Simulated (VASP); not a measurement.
Method: HSE06 screened hybrid (exact exchange on a k-mesh reduced by 3x3x1), VASP's PBE PAW potentials (set 64) (plane waves; VASP 6.6.1).

A VASP calculation is set up with these files.

**INCAR**
```
SYSTEM = Bi2Te3, 1 layers
PREC = Normal; ENCUT = 400; LREAL = F
LASPH = T; ISYM = 3; SYMPREC = 1E-4
EDIFF = 1E-5; NELM = 50; NELMIN = 4
ALGO = Normal; LMAXMIX = 4
ISMEAR = 0; SIGMA = 0.05
GGA = PE; LHFCALC = T; AEXX = 0.25
HFSCREEN = 0.2; PRECFOCK = Fast
ISIF = 0
LWAVE = F; LCHARG = F; LVHAR = T
NKREDX = 3; NKREDY = 3
```

### KPOINTS
```
Automatic
0
G
 12 12 1
```

POSCAR:
```
Bi2Te3, 1 layers
1.0
  4.3603821444   0.0000000000   0.0000000000
 -2.1801910722   3.7762014506   0.0000000000
  0.0000000000   0.0000000000  23.7329891584
Bi Te
2 3
direct
  0.3333330000   0.6666670000   0.4135175391
  0.0000000000   1.0000000000   0.5864824609
  0.0000000000   0.0000000000   0.3402341658
  0.6666670000   0.3333330000   0.5000000000
  0.3333330000   0.6666670000   0.6597658342
```

POTCAR, in this order: Bi_d Te (PBE.64 set). Program: vasp_std. Read from the step before: WAVECAR.

Output of the run:

OUTCAR:
```
 ion  position               nearest neighbor table
   1  0.333  0.667  0.414-   3 3.06   3 3.06   3 3.06   4 3.25   4 3.25   4 3.25
   2  0.000  0.000  0.586-   5 3.06   5 3.06   5 3.06   4 3.25   4 3.25   4 3.25
   3  0.000  0.000  0.340-   1 3.06   1 3.06   1 3.06
   4  0.667  0.333  0.500-   1 3.25   2 3.25   1 3.25   2 3.25   2 3.25   1 3.25
   5  0.333  0.667  0.660-   2 3.06   2 3.06   2 3.06
  LATTYP: Found a hexagonal cell.
 ALAT       =     4.3603821444
 C/A-ratio  =     5.4428690818
 Subroutine PRICEL returns:
 Original cell was already a primitive cell.
 Subroutine GETGRP returns: Found 12 space group operations
The static configuration has the point symmetry C_3v.
 The point group associated with its full space group is D_3d.
The dynamic configuration has the point symmetry C_3v.
 Subroutine INISYM returns: Found 12 space group operations
 Subroutine IBZKPT returns following result:
 Found     19 irreducible k-points:

 Following reciprocal coordinates:
            Coordinates               Weight
  0.000000  0.000000  0.000000      1.000000
  0.083333  0.000000  0.000000      6.000000
  0.166667  0.000000  0.000000      6.000000
  0.250000  0.000000  0.000000      6.000000
  0.333333  0.000000  0.000000      6.000000
  0.416667 -0.000000  0.000000      6.000000
  0.500000  0.000000  0.000000      3.000000
  0.083333  0.083333  0.000000      6.000000
  0.166667  0.083333  0.000000     12.000000
  0.250000  0.083333  0.000000     12.000000
  0.333333  0.083333  0.000000     12.000000
  0.416667  0.083333  0.000000     12.000000
  0.166667  0.166667  0.000000      6.000000
  0.250000  0.166667  0.000000     12.000000
  0.333333  0.166667  0.000000     12.000000
  0.416667  0.166667  0.000000      6.000000
  0.250000  0.250000  0.000000      6.000000
  0.333333  0.250000  0.000000     12.000000
  0.333333  0.333333  0.000000      2.000000
 Subroutine IBZKPT_HF returns following result:
   k-points           NKPTS =     19   k-points in BZ     NKDIM =    144   number of bands    NBANDS=     28
   number of dos      NEDOS =    301   number of ions     NIONS =      5
   total plane-waves  NPLWV =  69120
   dimension x,y,z NGX =    24 NGY =   24 NGZ =  120
   dimension x,y,z NGXF=    48 NGYF=   48 NGZF=  240
   ions per type =               2   3
   PREC   = normal    normal or accurate (medium, high low for compatibility)
   ISTART =      1    job   : 0-new  1-cont  2-samecut
   ICHARG =      0    charge: 1-file 2-atom 10-const
   ISPIN  =      1    spin polarized calculation?
   LNONCOLLINEAR =      F non collinear calculations
   LSORBIT =      F    spin-orbit coupling
   INIWAV =      1    electr: 0-lowe 1-rand  2-diag
   ENCUT  =  400.0 eV  29.40 Ry    5.42 a.u.   7.11  7.11 38.70*2*pi/ulx,y,z
   NELM   =     50;   NELMIN=  4; NELMDL=  0     # of ELM steps
   EDIFF  = 0.1E-04   stopping-criterion for ELM
   LREAL  =      F    real-space projection
   NLSPLINE    = F    spline interpolate recip. space projectors
   LMAXMIX     =    4 max onsite mixed and CHGCAR
   VOSKOWN=      0    Vosko Wilk Nusair interpolation
   EDIFFG = 0.1E-03   stopping-criterion for IOM
   NSW    =      0    number of steps for IOM
   NBLOCK =      1;   KBLOCK =      1    inner block; outer block
   IBRION =     -1    ionic relax: 0-MD 1-quasi-New 2-CG
   NFREE  =      0    steps in history (QN), initial steepest desc. (CG)
   ISIF   =      0    stress and relaxation
   ISYM   =      3    0-nonsym 1-usesym 2-fastsym
   TEIN   =    0.0    initial temperature
   TEBEG  =    0.0;   TEEND  =   0.0 temperature during run
   SMASS  =  -3.00    Nose mass-parameter (am)
   PSTRESS=    0.0 pullay stress
   NELECT =      48.0000    total number of electrons
   EFERMI =   0.00;   METHOD = LEGACY
   ISMEAR =     0;   SIGMA  =   0.05  broadening in eV -4-tet -1-fermi 0-gaus
...
```

**OSZICAR**
```
       N       E                     dE             d eps       ncg     rms          rms(c)
DAV:   1    -0.223397947636E+02   -0.22340E+02   -0.30645E+00  1064   0.117E+01    0.164E+01
DAV:   2    -0.223683860158E+02   -0.28591E-01   -0.14798E-01  1532   0.243E+00    0.109E+01
DAV:   3    -0.223662457887E+02    0.21402E-02   -0.74882E-03  1364   0.479E-01    0.675E+00
DAV:   4    -0.223660250539E+02    0.22073E-03   -0.23471E-03  1200   0.226E-01    0.408E+00
DAV:   5    -0.223659751110E+02    0.49943E-04   -0.51951E-04  1208   0.138E-01    0.245E+00
DAV:   6    -0.223659730462E+02    0.20648E-05   -0.19730E-04  1056   0.735E-02    0.148E+00
DAV:   7    -0.223659811624E+02   -0.81162E-05   -0.30154E-05  1028   0.313E-02
   1 F= -.22365981E+02 E0= -.22365981E+02  d E =-.927195E-18
```

OUTCAR:
```
------------------------ aborting loop because EDIFF is reached ----------------------------------------
  volume of cell :      390.78
      direct lattice vectors                 reciprocal lattice vectors
     4.360382144  0.000000000  0.000000000     0.229337697  0.132408190  0.000000000
    -2.180191072  3.776201451  0.000000000     0.000000000  0.264816380  0.000000000
     0.000000000  0.000000000 23.732989158     0.000000000  0.000000000  0.042135442
 POSITION                                       TOTAL-FORCE (eV/Angst)
 -----------------------------------------------------------------------------------
     -0.00000      2.51747      9.81401        -0.000000      0.000000     -0.221432
      0.00000      0.00000     13.91898         0.000000     -0.000000      0.221432
      0.00000      0.00000      8.07477         0.000000      0.000000      0.231619
      2.18019      1.25873     11.86649        -0.000000      0.000000      0.000000
     -0.00000      2.51747     15.65822         0.000000      0.000000     -0.231619
 -----------------------------------------------------------------------------------
    total drift:                               -0.000201      0.000135      0.000037
  FREE ENERGIE OF THE ION-ELECTRON SYSTEM (eV)
  ---------------------------------------------------
  free  energy   TOTEN  =       -22.3659811624 eV

  energy  without entropy=      -22.3659811624  energy(sigma->0) =      -22.36598116

  exchange ACFDT corr.  =         0.00000000  see jH, gK, PRB 81, 115126
```
(Selected blocks of OUTCAR.)

Exact exchange is summed on a reduced mesh (NKRED).

The cell is a sheet with vacuum, built from Bi2Te3 (tetradymite). The cell's shape comes from a PBE relaxation.
